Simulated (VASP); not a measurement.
# Sc2GeO: structure and properties in VASP, part 2 of 4

Wanted: the relaxed cell of Sc2GeO and its properties. The cell is invented: it takes the structure of a Materials Project entry for Sc2CO (space group 166 there), with some of its atoms replaced by other elements, volume scaled by an estimate. It may not be a known or stable phase.

VASP 6.6.1, plane waves and PAW; the level of theory is named at each step.

So far. Step 3 (Relaxing cell and atoms (PBE + D3)): It ends with a largest force of 0.009 eV/Å and a pressure of -0.01 GPa. The relaxed cell has a = 3.223, c = 19.816 Å (conventional setting).

**4. Second relaxation**

Level of this step: PBE with D3; plane waves and PAW (Ge_d, Sc_sv, O); invented cell (VASP).

The basis stayed that of the start cell while the cell moved. A rerun from the cell reached resets it; the error of the finite cutoff stays.

INCAR reads:

```
SYSTEM = Sc2GeO
PREC = Accurate
ENCUT = 520
EDIFF = 1E-06
NELM = 100
ISMEAR = 0
SIGMA = 0.05
LREAL = .FALSE.
ALGO = Normal
GGA = PE
IVDW = 11
NBANDS = 27
LORBIT = 11
LWAVE = .FALSE.
LCHARG = .FALSE.
KPAR = 2
IBRION = 2
NSW = 60
ISIF = 3
EDIFFG = -0.01
```

POSCAR reads:

```
Sc2GeO
1.0
    1.6113715862      0.9303256492      6.6054151945
   -1.6113715862      0.9303256492      6.6054151945
    0.0000000000     -1.8606512985      6.6054151945
Ge Sc O
1 2 1
Direct
    0.5000000000      0.5000000000      0.5000000000
    0.2707362838      0.2707362838      0.2707362838
    0.7292637162      0.7292637162      0.7292637162
    0.0000000000      0.0000000000      0.0000000000
```

KPOINTS reads:

```
Automatic mesh
0
Gamma
8 8 8
0 0 0
```

Potentials, in the order of the species: Ge_d, Sc_sv and O (PBE family, release 64).

Launch:

```console
mpirun -np 2 vasp_std
```

Output:

```text
[... set-up lines as in an earlier step ...]
 entering main loop
       N       E                     dE             d eps       ncg     rms          rms(c)
DAV:   1     0.632355293892E+03    0.63236E+03   -0.20252E+04  3670   0.303E+03
DAV:   2     0.641031412835E+02   -0.56825E+03   -0.55906E+03  3998   0.814E+02
DAV:   3    -0.286269954985E+02   -0.92730E+02   -0.90780E+02  5575   0.267E+02
DAV:   4    -0.328368261299E+02   -0.42098E+01   -0.41802E+01  5206   0.567E+01
DAV:   5    -0.329358644029E+02   -0.99038E-01   -0.98284E-01  5852   0.937E+00    0.151E+01
DAV:   6    -0.291113809894E+02    0.38245E+01   -0.22216E+01  5770   0.418E+01    0.625E+00
DAV:   7    -0.289742560369E+02    0.13712E+00   -0.15248E+00  5192   0.121E+01    0.356E+00
DAV:   8    -0.289261191230E+02    0.48137E-01   -0.28643E-01  5356   0.477E+00    0.600E-01
DAV:   9    -0.289203970361E+02    0.57221E-02   -0.64845E-02  5464   0.187E+00    0.350E-01
DAV:  10    -0.289195929043E+02    0.80413E-03   -0.64505E-03  5217   0.691E-01    0.840E-02
DAV:  11    -0.289196563617E+02   -0.63457E-04   -0.32493E-04  5486   0.174E-01    0.382E-02
DAV:  12    -0.289196678318E+02   -0.11470E-04   -0.34345E-05  5414   0.757E-02    0.115E-02
DAV:  13    -0.289196652261E+02    0.26057E-05   -0.10066E-05  4812   0.306E-02    0.306E-03
DAV:  14    -0.289196653044E+02   -0.78368E-07   -0.71384E-07  2484   0.931E-03
   1 F= -.30067565E+02 E0= -.30065665E+02  d E =-.300676E+02
 curvature:   0.00 expect dE= 0.000E+00 dE for cont linesearch  0.000E+00
 trial: gam= 0.00000 g(F)=  0.100E-04 g(S)=  0.259E-04 ort = 0.000E+00 (trialstep = 0.100E+01)
 search vector abs. value=  0.359E-04
 bond charge predicted
       N       E                     dE             d eps       ncg     rms          rms(c)
DAV:   1    -0.289189340138E+02    0.73121E-03   -0.75098E-03  4984   0.154E+00    0.972E-02
DAV:   2    -0.289188199377E+02    0.11408E-03   -0.81612E-04  4937   0.343E-01    0.387E-02
DAV:   3    -0.289187901699E+02    0.29768E-04   -0.63150E-05  5884   0.888E-02    0.172E-02
DAV:   4    -0.289187853990E+02    0.47708E-05   -0.10664E-05  5451   0.365E-02    0.788E-03
DAV:   5    -0.289187853325E+02    0.66506E-07   -0.11051E-06  2540   0.136E-02
   2 F= -.30067585E+02 E0= -.30065683E+02  d E =-.198809E-04
 trial-energy change:   -0.000020  1 .order   -0.000017   -0.000036    0.000002
 step:   0.9376(harm=  0.9376)  dis= 0.00046  next Energy=   -30.067582 (dE=-0.168E-04)
 bond charge predicted
       N       E                     dE             d eps       ncg     rms          rms(c)
DAV:   1    -0.289188420328E+02   -0.56634E-04   -0.30722E-05  5392   0.944E-02    0.708E-03
DAV:   2    -0.289188416019E+02    0.43089E-06   -0.30368E-06  3350   0.205E-02
   3 F= -.30067585E+02 E0= -.30065683E+02  d E =-.199948E-04
 curvature:  -0.47 expect dE=-0.121E-04 dE for cont linesearch -0.956E-07
 trial: gam= 0.79153 g(F)=  0.309E-05 g(S)=  0.226E-04 ort =-0.271E-05 (trialstep = 0.807E+00)
 search vector abs. value=  0.440E-04
 reached required accuracy - stopping structural energy minimisation
```

Elapsed: 6.2 min, on 2 MPI ranks of AMD EPYC 7R43, shared host; peak memory 0.86 GiB; 12 min of CPU time.

From OUTCAR (step 4):

```text
  LATTYP: Found a trigonal (rhomboedric) cell.
 ALAT       =     6.8624728848
 COS(alpha) =     0.8897293041

The static configuration has the point symmetry D_3d.

 Found     65 irreducible k-points:

   ENCUT  =  520.0 eV  38.22 Ry    6.18 a.u.  12.76 12.76 12.76*2*pi/ulx,y,z

   NELECT =      42.0000    total number of electrons

 Edisp (eV)   -1.14880

 E-fermi :   7.1275

 k-point     1 :       0.0000    0.0000    0.0000
  band No.  band energies     occupation
    ...
     16      -0.3871      2.00000
     17       0.9858      2.00000
     18       0.9858      2.00000
     19       4.2128      2.00000
     20       6.5736      2.00000
     21       7.9711      0.00000
     22       7.9711      0.00000
     23       8.2675      0.00000
     24       8.8157      0.00000
     25       9.0047      0.00000
    ...

 k-point     2 :       0.1250   -0.0000    0.0000
  band No.  band energies     occupation
    ...
     16      -0.1744      2.00000
     17       0.7821      2.00000
     18       0.9762      2.00000
     19       4.1287      2.00000
     20       6.8409      2.00000
     21       7.2875      0.00001
     22       8.0481      0.00000
     23       8.1171      0.00000
     24       8.5637      0.00000
     25       8.8032      0.00000
    ...

 Edisp (eV)   -1.14874

  Total       0.01720     0.01720     0.03586     0.00000    -0.00000     0.00000
  in kB       0.46401     0.46401     0.96753     0.00000    -0.00000     0.00000
  external pressure =        0.63 kB  Pullay stress =        0.00 kB

  energy-cutoff  :      520.00
  volume of cell :       59.38
      direct lattice vectors                 reciprocal lattice vectors
     1.610792628  0.929991388  6.606262058     0.310406188  0.179213129  0.050457177
    -1.610792628  0.929991388  6.606262058    -0.310406188  0.179213129  0.050457177
     0.000000000 -1.859982776  6.606262058     0.000000000 -0.358426258  0.050457177

 POSITION                                       TOTAL-FORCE (eV/Angst)
 -----------------------------------------------------------------------------------
      0.00000     -0.00000      9.90939         0.000000     -0.000000     -0.000000
      0.00000     -0.00000      5.36520        -0.000000      0.000000     -0.005663
      0.00000     -0.00000     14.45358        -0.000000     -0.000000      0.005663
      0.00000     -0.00000      0.00000         0.000000     -0.000000      0.000000
 -----------------------------------------------------------------------------------
    total drift:                               -0.000000     -0.000000      0.000000

  FREE ENERGIE OF THE ION-ELECTRON SYSTEM (eV)
  ---------------------------------------------------
  free  energy   TOTEN  =       -30.0675847927 eV

  energy  without entropy=      -30.0637814840  energy(sigma->0) =      -30.06568314

 total charge
# of ion       s       p       d       tot
------------------------------------------
    1        1.172   1.223  10.004  12.399
    2        2.184   6.169   1.237   9.589
    3        2.184   6.169   1.237   9.589
    4        1.556   3.464   0.000   5.020
--------------------------------------------------
tot          7.095  17.025  12.478  36.598

[... 4 parts as in an earlier step ...]

[... 7 further parts left out ...]
```

CONTCAR:

```
Sc2GeO
   1.00000000000000
     1.6107926283268292    0.9299913878991336    6.6062620580170996
    -1.6107926283268292    0.9299913878991336    6.6062620580170996
     0.0000000000000000   -1.8599827758982441    6.6062620580171014
  Ge              Sc              O
     1     2     1
Direct
     0.5000000000000000    0.5000000000000000    0.5000000000000000
     0.2707130116647557    0.2707130116647557    0.2707130116647557
     0.7292869883352443    0.7292869883352443    0.7292869883352443
     0.0000000000000000    0.0000000000000000    0.0000000000000000
```

Little changed from the start: no atom moved by 0.005 Å and no cell edge by 0.1 %.

This step gave:

```
Fermi energy                    : 7.128 eV
pressure                        : 0.06319 GPa
SCF cycles over all ionic steps : 21
```

It ends with a largest force of 0.006 eV/Å and a pressure of 0.06 GPa. The volume moved by only 0.06 %, so the volume is settled.

**5. Density, ELF and potential (PBE + D3)**

A single point on the relaxed cell gives a clean self-consistent state, with density, ELF and potential written out.

INCAR, as its differences from that of step 4:

```diff
@@ -14,7 +14,5 @@
 LWAVE = .FALSE.
-LCHARG = .FALSE.
-KPAR = 2
-IBRION = 2
-NSW = 60
-ISIF = 3
-EDIFFG = -0.01
+LCHARG = .TRUE.
+ISIF = 2
+LELF = .TRUE.
+LVHAR = .TRUE.
```

POSCAR reads:

```
Sc2GeO
1.0
    1.6107926283      0.9299913879      6.6062620580
   -1.6107926283      0.9299913879      6.6062620580
    0.0000000000     -1.8599827759      6.6062620580
Ge Sc O
1 2 1
Direct
    0.5000000000      0.5000000000      0.5000000000
    0.2707130117      0.2707130117      0.2707130117
    0.7292869883      0.7292869883      0.7292869883
    0.0000000000      0.0000000000      0.0000000000
```

KPOINTS is that of step 4.

Launch:

```console
mpirun -np 2 vasp_std
```

Output:

```text
[banner, memory and clock lines left out]
running    2 mpi-ranks, on    1 nodes
 distrk:  each k-point on    2 cores,    1 groups
 distr:  one band on    1 cores,    2 groups

 POSCAR found type information on POSCAR GeScO
 POSCAR found :  3 types and       4 ions
 LDA part: xc-table for (Slater+PW92), standard interpolation
|                                                                             |
|           W    W    AA    RRRRR   N    N  II  N    N   GGGG   !!!           |
|           W    W   A  A   R    R  NN   N  II  NN   N  G    G  !!!           |
|           W    W  A    A  R    R  N N  N  II  N N  N  G       !!!           |
|           W WW W  AAAAAA  RRRRR   N  N N  II  N  N N  G  GGG   !            |
|           WW  WW  A    A  R   R   N   NN  II  N   NN  G    G                |
|           W    W  A    A  R    R  N    N  II  N    N   GGGG   !!!           |
|                                                                             |
|     The number of bands has been changed from the values supplied in        |
|     The orbitals not found in the WAVECAR file will be initialized with     |
|     random numbers, which is usually adequate. For correlated               |
|     calculations, however, you should redo the groundstate calculation.     |
|     I found NBANDS = 27. Now, NBANDS = 28.                                  |
|                                                                             |

 POSCAR, INCAR and KPOINTS ok, starting setup
 FFT: planning ... GRIDC
 FFT: planning ... GRID_SOFT
 FFT: planning ... GRID
 WAVECAR not read
 entering main loop
       N       E                     dE             d eps       ncg     rms          rms(c)
DAV:   1     0.624538175722E+03    0.62454E+03   -0.19938E+04  3816   0.293E+03
DAV:   2     0.614262268338E+02   -0.56311E+03   -0.55247E+03  4000   0.801E+02
DAV:   3    -0.288289637087E+02   -0.90255E+02   -0.88089E+02  5692   0.255E+02
DAV:   4    -0.328458837278E+02   -0.40169E+01   -0.39900E+01  5476   0.547E+01
DAV:   5    -0.329335662565E+02   -0.87683E-01   -0.87423E-01  6008   0.888E+00    0.151E+01
DAV:   6    -0.291096348233E+02    0.38239E+01   -0.20656E+01  5992   0.404E+01    0.622E+00
DAV:   7    -0.289746747067E+02    0.13496E+00   -0.14599E+00  5380   0.115E+01    0.358E+00
DAV:   8    -0.289256330896E+02    0.49042E-01   -0.29724E-01  5572   0.476E+00    0.634E-01
DAV:   9    -0.289193873024E+02    0.62458E-02   -0.59944E-02  5672   0.185E+00    0.337E-01
DAV:  10    -0.289187470955E+02    0.64021E-03   -0.53195E-03  5380   0.672E-01    0.846E-02
DAV:  11    -0.289188082346E+02   -0.61139E-04   -0.30386E-04  5688   0.168E-01    0.372E-02
DAV:  12    -0.289188190067E+02   -0.10772E-04   -0.29305E-05  5696   0.718E-02    0.110E-02
DAV:  13    -0.289188166622E+02    0.23445E-05   -0.67320E-06  4968   0.265E-02    0.281E-03
DAV:  14    -0.289188167613E+02   -0.99157E-07   -0.59131E-07  2620   0.842E-03
   1 F= -.30067560E+02 E0= -.30065659E+02  d E =-.380263E-02
```

It took 4.2 min on 2 MPI ranks; peak memory 0.59 GiB; 8.4 min of CPU time.

From OUTCAR (step 5):

```text
  LATTYP: Found a trigonal (rhomboedric) cell.
 ALAT       =     6.8631068221
 COS(alpha) =     0.8898288849

The static configuration has the point symmetry D_3d.

 Found     65 irreducible k-points:

   k-points           NKPTS =     65   k-points in BZ     NKDIM =     65   number of bands    NBANDS=     28

   NELECT =      42.0000    total number of electrons

 E-fermi :   7.1276

 k-point     1 :       0.0000    0.0000    0.0000
  band No.  band energies     occupation
    ...
     16      -0.3871      2.00000
     17       0.9860      2.00000
     18       0.9860      2.00000
     19       4.2129      2.00000
     20       6.5736      2.00000
     21       7.9712      0.00000
     22       7.9712      0.00000
     23       8.2677      0.00000
     24       8.8157      0.00000
     25       9.0049      0.00000
    ...

 k-point     2 :       0.1250    0.0000    0.0000
  band No.  band energies     occupation
    ...
     16      -0.1743      2.00000
     17       0.7822      2.00000
     18       0.9763      2.00000
     19       4.1289      2.00000
     20       6.8410      2.00000
     21       7.2877      0.00001
     22       8.0482      0.00000
     23       8.1173      0.00000
     24       8.5638      0.00000
     25       8.8034      0.00000
    ...

 Edisp (eV)   -1.14874

  Total      -0.00330    -0.00330     0.02296     0.00000    -0.00000     0.00000
  in kB      -0.08894    -0.08894     0.61954     0.00000    -0.00000     0.00000
  external pressure =        0.15 kB  Pullay stress =        0.00 kB

 POSITION                                       TOTAL-FORCE (eV/Angst)
 -----------------------------------------------------------------------------------
      0.00000     -0.00000      9.90939         0.000000     -0.000000      0.000000
      0.00000     -0.00000      5.36520         0.000000      0.000000     -0.005661
      0.00000     -0.00000     14.45358         0.000000     -0.000000      0.005661
      0.00000      0.00000      0.00000         0.000000      0.000000      0.000000
 -----------------------------------------------------------------------------------
    total drift:                               -0.000000     -0.000000      0.000000

  FREE ENERGIE OF THE ION-ELECTRON SYSTEM (eV)
  ---------------------------------------------------
  free  energy   TOTEN  =       -30.0675599522 eV

  energy  without entropy=      -30.0637573250  energy(sigma->0) =      -30.06565864

[... 6 parts as in an earlier step ...]

[... 6 further parts left out ...]
```

Numbers from this step:

```yaml
scf_cycles: 14
bands: 28
pressure: 0.01472 GPa
```

Valence electrons inside each PAW sphere by angular momentum. Sphere charges, by row:

| atom | s (e) | p (e) | d (e) | tot (e) |
| --- | --- | --- | --- | --- |
| Ge1 | 1.172 | 1.223 | 10 | 12.4 |
| Sc2 | 2.184 | 6.169 | 1.237 | 9.589 |
| Sc3 | 2.184 | 6.169 | 1.237 | 9.589 |
| O4 | 1.556 | 3.464 | 0 | 5.02 |

ELF in the ac plane of the cell as run, not the conventional one, at fractional y = 0.000, with atoms of O within 0.2 Å of it. It is the smooth field of the valence electrons, not physical close to the nuclei.

Values, 10 rows by 16 columns, each cell a mean:
```
0.64 0.66 0.77 0.43 0.10 0.08 0.15 0.26 0.33 0.34 0.32 0.26 0.18 0.15 0.38 0.70
0.47 0.73 0.81 0.79 0.42 0.09 0.13 0.14 0.18 0.31 0.37 0.35 0.32 0.26 0.17 0.19
0.09 0.13 0.35 0.58 0.65 0.31 0.14 0.34 0.34 0.19 0.23 0.36 0.38 0.34 0.29 0.19
0.20 0.09 0.09 0.13 0.18 0.25 0.15 0.14 0.42 0.53 0.33 0.18 0.29 0.37 0.35 0.31
0.33 0.26 0.13 0.20 0.37 0.28 0.13 0.08 0.09 0.28 0.50 0.42 0.18 0.20 0.32 0.34
0.33 0.35 0.32 0.19 0.22 0.48 0.51 0.26 0.08 0.09 0.13 0.24 0.27 0.14 0.14 0.27
0.23 0.32 0.36 0.37 0.28 0.18 0.35 0.51 0.35 0.12 0.25 0.35 0.23 0.12 0.07 0.10
0.12 0.21 0.30 0.35 0.38 0.35 0.22 0.18 0.30 0.24 0.12 0.48 0.74 0.65 0.41 0.16
0.47 0.20 0.18 0.26 0.32 0.35 0.36 0.30 0.17 0.11 0.09 0.13 0.56 0.81 0.77 0.73
0.64 0.69 0.33 0.13 0.17 0.26 0.32 0.34 0.33 0.26 0.16 0.09 0.15 0.53 0.76 0.57
```
Columns run along a (6.9 Å), rows up along c (6.9 Å). Atoms in or near the plane, at fractional coordinates: O at (0.00, 0.00).

Electrostatic potential energy in the ac plane of the cell as run, not the conventional one, at fractional y = 0.000, with atoms of O within 0.2 Å of it. With pseudopotentials it is smooth inside the atoms' cores, unlike the true potential.

Ten even steps from '_' (-46 eV) to '@' (2 eV), each cell a mean:
```
____==%%@@@@@@@@@@@@@@@@@@@@@@@@@@@@==
==____++@@%%%%%%@@@@@@@@@@@@@@@@@@@@@@
@@**::--%%%%%%%%%%%%@@@@@@@@@@@@@@@@@@
@@@@%%##%%%%%%######%%@@@@@@@@@@@@@@@@
@@@@%%%%%%@@@@%%****##%%@@@@@@@@@@@@@@
@@@@%%%%%%@@@@%%##**++**%%@@@@@@@@@@@@
@@@@%%####%%@@@@%%##**++**%%@@@@@@@@@@
@@@@%%########%%@@%%##**++**%%@@@@@@@@
@@@@@@%%##****##%%%%%%##******%%@@@@@@
@@@@@@@@%%**++**##%%@@%%##****##%%@@@@
@@@@@@@@@@%%**++++##%%@@%%%%####%%@@@@
@@@@@@@@@@@@%%**++**##%%@@@@%%%%%%%%@@
@@@@@@@@@@@@@@%%******##%%@@@@%%%%%%@@
@@@@@@@@@@@@@@@@%%##**##%%@@%%%%%%@@@@
@@@@@@@@@@@@@@@@@@%%%%##%%%%%%**==##@@
@@@@@@@@@@@@@@@@@@@@@@%%%%%%@@##..__++
==%%@@@@@@@@@@@@@@@@@@@@@@%%@@@@++____
__--%%@@@@@@@@@@@@@@@@@@@@@@@@@@@@==__
```
Columns run along a (6.9 Å; values clipped at the 3rd and 97th percentile), rows up along c (6.9 Å). Atoms in or near the plane, at fractional coordinates: O at (0.00, 0.00).

Valence density in the ac plane of the cell as run, not the conventional one, at fractional y = 0.000, with atoms of O within 0.2 Å of it. It is the smooth field of the valence electrons, not physical close to the nuclei.

Ten steps, logarithmic in the rise over the least value, from '_' (0.1 e/Å³) to '@' (6.9 e/Å³), each cell a mean:
```
@@@@##==..______........________..==##
##@@@@**==................________..==
==**%%##++--::::::..........________..
..--++****==::------::........________
__..::======--::==++==::........______
____..::------::--++++++--..........__
____..::--::::....--++**++--..........
......::--==::......--++**==::........
......::--++++--..__..--++++==::......
........::==**++--..__..--====--......
..........::++**++--......::----::..__
__..........::++**++--::::::::::::..__
______........::==++==--::--==--::..__
________........::--==--::--++++==--..
..________..........::--::::++**##**--
==..________................--**%%%%##
##==..________........______..==##@@@@
@@%%==..______..........______..==##@@
```
Columns run along a (6.9 Å), rows up along c (6.9 Å). Atoms in or near the plane, at fractional coordinates: O at (0.00, 0.00).

In this run the pressure is 0.01 GPa, small enough to go on.

[end of part 2 of 4]

[Lines on the potential files, build, host, timing and source positions are cut from VASP's logs without a mark.]

[Logs are printed without paths, hosts, clocks, repeated set-up lines and the standing remarks that a program may print on its own settings, such as how far it seeks lower states.]

[Hosts, paths, dates, database ids (printed as entryN), source tags and the programs' standing remarks are cut or masked in the printed files.]

[A measured line is paired with the nearest computed mode of its activity, which favours agreement.]

[In band tables of VASP the shares of atoms and orbitals are scaled to a sum of 1 inside the atoms' spheres.]
